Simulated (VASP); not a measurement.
```
NbC
1.0
    0.00000     2.22548     2.22548
    2.22548     0.00000     2.22548
    2.22548     2.22548     0.00000
Nb C
1 1
Direct
  0.00000   0.00000   0.00000
  0.50000   0.50000   0.50000
```

These are revPBE GGA, VASP's PBE PAW potentials (set 64) (plane waves; VASP) values and carry that method's errors. Numerical set-up: 520 eV cut-off, 14×14×14 Γ-centred mesh, first-order Methfessel-Paxton smearing of 0.10 eV, potentials Nb_sv C.

Give the stress tensor in GPa (positive for a compressed cell).

```
9.48  0.00  0.00
0.00  9.48  0.00
0.00  0.00  9.48
```
The pressure is its mean diagonal, 9.48 GPa.

The compound is NbC in the rock salt structure. This cell is one point of a volume scan, at 0.97 of the reference volume. The electron count is odd and the run is not spin-polarised, which forces a metal.
